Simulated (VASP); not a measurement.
# SnC2 (I4/mmm) in VASP: further runs

One crystal, SnC2, is run at these levels: LDA; tasks: single point.

Everything below comes from runs of VASP 6.6.1. Logs are shortened: lines on timing, memory, paths and dates and some standing lists are left out, and cuts for length are marked.

### 1 The structure

The structure is tetragonal, space group I4/mmm (No. 139). Conventional cell: a = 3.519 Å, b = 3.519 Å, c = 5.826 Å, α = 90.00°, β = 90.00°, γ = 90.00°. Sn (site symmetry 4/mmm) is surrounded by 10 C at 2.34 to 2.55 Å. C (site symmetry 4mm) has 1 C at 1.14 Å as nearest neighbours.

The cell comes from a database or a generator and needn't be the stable form of this composition.

### 2 Single point, LDA

Input file INCAR:

```
ALGO = Fast ; EDIFF = 1E-6
ENCUT = 520 ; ISIF = 2
ISMEAR = 0 ; LASPH = T
LCHARG = F ; LREAL = F
LWAVE = F ; NBANDS = 18
NELM = 100 ; PREC = Accurate
SIGMA = 0.1
```

Input file KPOINTS:

```
k-points
0
Gamma
  8 8 8
```

Input file POSCAR:

```
SnC2
1.0
   -1.7597399453      1.7597399453      2.9131402279
    1.7597399453     -1.7597399453      2.9131402279
    1.7597399453      1.7597399453     -2.9131402279
Sn C
1 2
Direct
    0.0000000000      0.0000000000      0.0000000000
    0.5978927200      0.5978927200      0.0000000000
    0.4021072800      0.4021072800      0.0000000000
```

Potentials or basis: VASP PAW LDA potentials, release 64 (Sn_d, C).

Launch:

```
$ cat potpaw_LDA.64/Sn_d/POTCAR potpaw_LDA.64/C/POTCAR > POTCAR
$ mpirun -np 1 vasp_std > vasp.out
```

OUTCAR:

```text
EDIFF = 1E-6
   ENCUT = 520
   ISIF = 2
   ISMEAR = 0
   LASPH = T
   LREAL = F
   NELM = 100
   PREC = Accurate

 ion  position               nearest neighbor table
   1  0.000  0.000  0.000-   2 2.34   3 2.34   2 2.55   3 2.55   2 2.55   2 2.55   2 2.55   3 2.55
                             3 2.55   3 2.55
   2  0.598  0.598  0.000-   3 1.14   1 2.34   1 2.55   1 2.55   1 2.55   1 2.55
   3  0.402  0.402  0.000-   2 1.14   1 2.34   1 2.55   1 2.55   1 2.55   1 2.55

  LATTYP: Found a body centered tetragonal cell.
 ALAT       =     3.5194798906
 C/A-ratio  =     1.6554379161

  Lattice vectors:

 A1 = (  -1.7597399453,   1.7597399453,   2.9131402279)
 A2 = (   1.7597399453,  -1.7597399453,   2.9131402279)
 A3 = (   1.7597399453,   1.7597399453,  -2.9131402279)

Analysis of symmetry for initial positions (statically):
=====================================================================
 Subroutine PRICEL returns:
 Original cell was already a primitive cell.

 Routine SETGRP: Setting up the symmetry group for a
 body centered tetragonal supercell.

 Subroutine GETGRP returns: Found 16 space group operations
 (whereof 16 operations were pure point group operations)
 out of a pool of 16 trial point group operations.

The static configuration has the point symmetry D_4h.

Analysis of symmetry for dynamics (positions and initial velocities):
=====================================================================
 Subroutine PRICEL returns:
 Original cell was already a primitive cell.

 Routine SETGRP: Setting up the symmetry group for a
 body centered tetragonal supercell.

 Subroutine GETGRP returns: Found 16 space group operations
 (whereof 16 operations were pure point group operations)
 out of a pool of 16 trial point group operations.

The dynamic configuration has the point symmetry D_4h.

 Subroutine INISYM returns: Found 16 space group operations
 (whereof 16 operations are pure point group operations),
 and found     1 'primitive' translations

----------------------------------------------------------------------------------------

                                     Primitive cell

  volume of cell :      36.0843

  direct lattice vectors                    reciprocal lattice vectors
    -1.759739945  1.759739945  2.913140228     0.000000000  0.284132892  0.171636091
     1.759739945 -1.759739945  2.913140228     0.284132892  0.000000000  0.171636091
     1.759739945  1.759739945 -2.913140228     0.284132892  0.284132892  0.000000000

  length of vectors
     3.831416884  3.831416884  3.831416884     0.331949466  0.331949466  0.401824590

  position of ions in fractional coordinates (direct lattice)
     0.000000000  0.000000000  0.000000000
     0.597892720  0.597892720  0.000000000
     0.402107280  0.402107280  0.000000000

  ion indices of the primitive-cell ions
   primitive index   ion index
                 1           1
                 2           2
                 3           3

----------------------------------------------------------------------------------------

 KPOINTS: k-points

Automatic generation of k-mesh.
 Grid dimensions read from file:
 generate k-points for:    8    8    8

 Generating k-lattice:

  Cartesian coordinates                     Fractional coordinates (reciprocal lattice)
     0.000000000  0.035516612  0.021454511     0.125000000  0.000000000  0.000000000
     0.035516612  0.000000000  0.021454511     0.000000000  0.125000000  0.000000000
     0.035516612  0.035516612  0.000000000     0.000000000  0.000000000  0.125000000

  Length of vectors
     0.041493683  0.041493683  0.050228074

  Shift w.r.t. Gamma in fractional coordinates (k-lattice)
     0.000000000  0.000000000  0.000000000

 Subroutine IBZKPT returns following result:
 ===========================================

 Found     59 irreducible k-points:

 Following reciprocal coordinates:
            Coordinates               Weight
  0.000000  0.000000  0.000000      1.000000
  0.125000  0.000000 -0.000000      8.000000
  0.250000  0.000000 -0.000000      8.000000
  0.375000  0.000000 -0.000000      8.000000
  0.500000  0.000000 -0.000000      4.000000
  0.125000  0.125000 -0.000000      8.000000
[... 16 lines left out ...]
  0.250000  0.125000  0.125000     16.000000
  0.375000  0.125000  0.125000      8.000000
 [... further k-points ...]
   k-points           NKPTS =     59   k-points in BZ     NKDIM =     59   number of bands    NBANDS=     18
   number of dos      NEDOS =    301   number of ions     NIONS =      3
   total plane-waves  NPLWV =  21952
   dimension x,y,z NGX =    28 NGY =   28 NGZ =   28
   dimension x,y,z NGXF=    56 NGYF=   56 NGZF=   56
   ions per type =               1   2
   NGX,Y,Z   is equivalent  to a cutoff of  12.15, 12.15, 12.15 a.u.
   NGXF,Y,Z  is equivalent  to a cutoff of  24.30, 24.30, 24.30 a.u.
 SYSTEM =  unknown system
   PREC   = accura    normal or accurate (medium, high low for compatibility)
   ISTART =      0    job   : 0-new  1-cont  2-samecut
   ICHARG =      2    charge: 1-file 2-atom 10-const
   ISPIN  =      1    spin polarized calculation?
   LNONCOLLINEAR =      F non collinear calculations
   LSORBIT =      F    spin-orbit coupling
   LASPH  =      T    aspherical Exc in radial PAW
   ENCUT  =  520.0 eV  38.22 Ry    6.18 a.u.   7.12  7.12  7.12*2*pi/ulx,y,z
   NELM   =    100;   NELMIN=  2; NELMDL= -5     # of ELM steps
   EDIFF  = 0.1E-05   stopping-criterion for ELM
   LREAL  =      F    real-space projection
   EDIFFG = 0.1E-04   stopping-criterion for IOM
   NSW    =      0    number of steps for IOM
   IBRION =     -1    ionic relax: 0-MD 1-quasi-New 2-CG
   NFREE  =      0    steps in history (QN), initial steepest desc. (CG)
   ISIF   =      2    stress and relaxation
   ISYM   =      2    0-nonsym 1-usesym 2-fastsym
   POTIM  = 0.5000    time-step for ionic-motion
   TEBEG  =    0.0;   TEEND  =   0.0 temperature during run
   PSTRESS=    0.0 pullay stress
   NELECT =      22.0000    total number of electrons
   NUPDOWN=      -1.0000    fix difference up-down
   EMIN   =  10.00;   EMAX   =-10.00  energy-range for DOS
   EFERMI =   0.00;   METHOD = LEGACY
   ISMEAR =     0;   SIGMA  =   0.10  broadening in eV -4-tet -1-fermi 0-gaus
   EFERMI_NEDOS =   21; number of points for ismear=-14 and -15
   IALGO  =     68    algorithm
   IMIX   =      4    mixing-type and parameters
     AMIX     =   0.40;   BMIX     =  1.00
     AMIX_MAG =   1.60;   BMIX_MAG =  1.00
  volume/ion in A,a.u.               =      12.03        81.17
  Fermi-wavevector in a.u.,A,eV,Ry     =   1.388171  2.623263 26.218678  1.927018
  Thomas-Fermi vector in A             =   2.512322
   LORBIT       =      0    0 simple, 1 ext, 2 COOP (PROOUT), +10 PAW based schemes
   GGA     = CA    functional components
   LHFCALC =     F    Hartree Fock is set to
   AEXX    =    0.0000 exact exchange contribution
   IVDW    =     0    specifies the selected vdW correction
   LEPSILON=     F    determine dielectric tensor
   LRPA    =     F    only Hartree local field effects (RPA)
 non-spin polarized calculation
 RMM-DIIS sequential band-by-band and
 Gauss-broadening in eV      SIGMA  =   0.10
  energy-cutoff  :      520.00
  volume of cell :       36.08
 maximum number of plane-waves:       988
   NGX = 15   NGY = 15   NGZ = 15

 number of electron      22.0000007 magnetization

 Free energy of the ion-electron system (eV)
  ---------------------------------------------------
  ext. energy  EPLUGINS =         0.00000000
  ---------------------------------------------------
  free energy    TOTEN  =       -18.39330700 eV

  energy without entropy =      -18.39027407  energy(sigma->0) =      -18.39179054

 E-fermi :   9.8929     XC(G=0): -11.8333

 val. band max:        9.8795577186   @ k =  -0.2500   0.2500   0.0000
 cond. band min:       9.9067144141   @ k =  -0.3750   0.3750   0.1250
 fundamental gap:      0.0271566955
 Fermi energy:         9.8929456178

 k-point     1 :       0.0000    0.0000    0.0000
  band No.  band energies     occupation
      1     -12.1821      2.00000
      2     -12.1080      2.00000
      3     -12.0926      2.00000
      4     -12.0332      2.00000
      5     -12.0332      2.00000
      6      -8.4258      2.00000
[... 10 lines left out ...]
     17      16.4491      0.00000
     18      17.5954      0.00000

 k-point     2 :       0.1250    0.0000   -0.0000
  band No.  band energies     occupation
      1     -12.1730      2.00000
      2     -12.1175      2.00000
      3     -12.0866      2.00000
      4     -12.0344      2.00000
      5     -12.0274      2.00000
      6      -8.2972      2.00000
[... 10 lines left out ...]
     17      17.1742      0.00000
     18      18.9621      0.00000

 k-point     3 :       0.2500    0.0000   -0.0000
  band No.  band energies     occupation
      1     -12.1578      2.00000
      2     -12.1411      2.00000
      3     -12.0749      2.00000
      4     -12.0289      2.00000
      5     -12.0125      2.00000
      6      -7.9540      2.00000
[... 10 lines left out ...]
     17      18.0433      0.00000
     18      21.3765      0.00000

 k-point     4 :       0.3750    0.0000   -0.0000
  band No.  band energies     occupation
      1     -12.1652      2.00000
      2     -12.1499      2.00000
      3     -12.0748      2.00000
      4     -12.0054      2.00000
      5     -11.9969      2.00000
      6      -7.5486      2.00000
[... 375 lines left out ...]
      4     -12.0469      2.00000
      5     -12.0049      2.00000
      6      -7.5706      2.00000
[... 10 lines left out ...]
     17      20.5926      0.00000
     18      22.0023      0.00000

 k-point    23 :       0.2500    0.1250    0.1250
  band No.  band energies     occupation
      1     -12.2582      2.00000
      2     -12.0890      2.00000
      3     -12.0600      2.00000
      4     -12.0281      2.00000
      5     -11.9997      2.00000
      6      -7.1615      2.00000
[... 10 lines left out ...]
     17      20.7050      0.00000
     18      22.0265      0.00000

 k-point    24 :       0.3750    0.1250    0.1250
  band No.  band energies     occupation
      1     -12.2766      2.00000
      2     -12.0848      2.00000
      3     -12.0614      2.00000
      4     -12.0144      2.00000
      5     -11.9997      2.00000
      6      -6.9721      2.00000
[... 10 lines left out ...]
     17      20.6471      0.00000
     18      22.6998      0.00000

 [... further k-points ...]

------------------------ aborting loop because EDIFF is reached ----------------------------------------

  FORCE on cell =-STRESS in cart. coord.  units (eV):
  Direction    XX          YY          ZZ          XY          YZ          ZX
  --------------------------------------------------------------------------------------
  -------------------------------------------------------------------------------------
  Total        6.4169805      6.4169805     22.5317021      0.0000000      0.0000000     -0.0000000
  in kB      284.9200018    284.9200018   1000.4288715      0.0000000      0.0000000     -0.0000000
  external PRESSURE =     523.4229583 kB  Pullay stress =       0.0000000 kB

 VOLUME and BASIS-vectors are now :
 -----------------------------------------------------------------------------
  energy-cutoff  :      520.00
  volume of cell :       36.08
      direct lattice vectors                 reciprocal lattice vectors
    -1.759739945  1.759739945  2.913140228     0.000000000  0.284132892  0.171636091
     1.759739945 -1.759739945  2.913140228     0.284132892  0.000000000  0.171636091
     1.759739945  1.759739945 -2.913140228     0.284132892  0.284132892  0.000000000

 POSITION                                       TOTAL-FORCE (eV/Angst)
 -----------------------------------------------------------------------------------
      0.00000      0.00000      0.00000         0.000000      0.000000     -0.000000
      0.00000      0.00000      3.48349        -0.000000     -0.000000     13.324192
      0.00000      0.00000      2.34279         0.000000      0.000000    -13.324192
 -----------------------------------------------------------------------------------
    total drift:                               -0.000000     -0.000000     -0.000000

  FREE ENERGIE OF THE ION-ELECTRON SYSTEM (eV)
  ---------------------------------------------------
  free  energy   TOTEN  =       -18.3933070035 eV

  energy  without entropy=      -18.3902740717  energy(sigma->0) =      -18.39179054
```

Wall time 32 s (1 thread of Intel Xeon Platinum 8375C at 2.90GHz (Ice Lake), shared host); peak memory 0.16 GiB.

Results:

* Free energy: -18.3933 eV
* Pressure: 52.3 GPa
* Largest force: 13.324 eV/Å
* Band gap on the k mesh: none (metal or under the smearing width)

Forces in eV/Å, atoms in the order of the input:
```
Sn    0.000   0.000   0.000
C     0.000   0.000  13.324
C     0.000   0.000 -13.324
```

Levels at points of the mesh, in eV from the Fermi level:
```csv
k point,band 8,band 9,band 10,band 11,band 12,band 13,band 14,band 15
"(0.00, 0.00, 0.00)",-5.71,-5.71,-5.29,1.04,1.72,1.72,3.22,6.39
"(0.50, 0.00, 0.00)",-6.65,-5.46,-5.32,0.47,0.55,1.46,1.83,5.42
"(0.50, 0.50, 0.00)",-7.90,-7.45,-7.42,-1.04,-0.83,4.83,5.18,5.28
"(0.50, 0.50, 0.50)",-7.01,-7.01,-6.25,-2.53,3.23,5.24,5.24,6.76
```

Caveat: the pressure on the cell as given is tens of GPa; the standard files for N, O and F lose accuracy on very short bonds; forces of over 1 eV/Å show positions far from the minimum, so gaps and moduli don't describe the material at rest.

[end of part 1 of 2]
